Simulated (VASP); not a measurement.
Here is the system:

```
CELL_PARAMETERS angstrom
      3.28612     0.00000     0.00000
      0.00000     3.28612     0.00000
      0.00000     0.00000    33.61265
ATOMIC_POSITIONS crystal
  Hf 0.00000 0.50000 0.25805
  Hf 0.50000 0.00000 0.32717
  Hf 0.00000 0.50000 0.39631
  Hf 0.50000 0.00000 0.46543
  Hf 0.00000 0.50000 0.53456
  Hf 0.50000 0.00000 0.60369
  Hf 0.00000 0.50000 0.67283
  Hf 0.50000 0.00000 0.74196
  C  0.00000 0.50000 0.32717
  C  0.50000 0.00000 0.25805
  C  0.00000 0.50000 0.46543
  C  0.50000 0.00000 0.39631
  C  0.00000 0.50000 0.60369
  C  0.50000 0.00000 0.53456
  C  0.00000 0.50000 0.74196
  C  0.50000 0.00000 0.67283
```

All values below come from PBE GGA, VASP's PBE PAW potentials (set 64) (plane waves; VASP). Settings: PREC = Normal, EDIFF = 1E-5, 450 eV cut-off, 8×8×1 Γ-centred mesh, first-order Methfessel-Paxton smearing of 0.10 eV, potentials Hf_pv C.

At this cut-off the stress carries a Pulay error, which pulls relaxed volumes low.

The ions are relaxed. What does this cell relax into?

```
CELL_PARAMETERS angstrom
      3.28612     0.00000     0.00000
      0.00000     3.28612     0.00000
      0.00000     0.00000    33.61265
ATOMIC_POSITIONS crystal
  Hf 0.00000 0.50000 0.26021
  Hf 0.50000 0.00000 0.32772
  Hf 0.00000 0.50000 0.39644
  Hf 0.50000 0.00000 0.46550
  Hf 0.00000 0.50000 0.53450
  Hf 0.50000 0.00000 0.60356
  Hf 0.00000 0.50000 0.67228
  Hf 0.50000 0.00000 0.73979
  C  0.00000 0.50000 0.32615
  C  0.50000 0.00000 0.25723
  C  0.00000 0.50000 0.46533
  C  0.50000 0.00000 0.39561
  C  0.00000 0.50000 0.60439
  C  0.50000 0.00000 0.53467
  C  0.00000 0.50000 0.74277
  C  0.50000 0.00000 0.67385
```

How much energy does the relaxation gain?

The energy (σ→0) changes by -9.3 meV/atom, in 8 ionic steps.

```
step  E(σ→0) (eV)  max force (eV/Å)  pressure (GPa)  volume (Å³)
----  -----------  ----------------  --------------  -----------
1       -165.9024             1.293           -2.17       362.97
2       -166.0467             0.173           -1.73       362.97
3       -166.0481             0.168           -1.68       362.97
4       -166.0480             0.170           -1.69       362.97
5       -166.0512             0.058           -1.67       362.97
6       -166.0514             0.068           -1.66       362.97
7       -166.0514             0.065           -1.66       362.97
8       -166.0519             0.030           -1.63       362.97
```

The cell is a thin slab with vacuum, built from HfC (rock salt): (100) face.
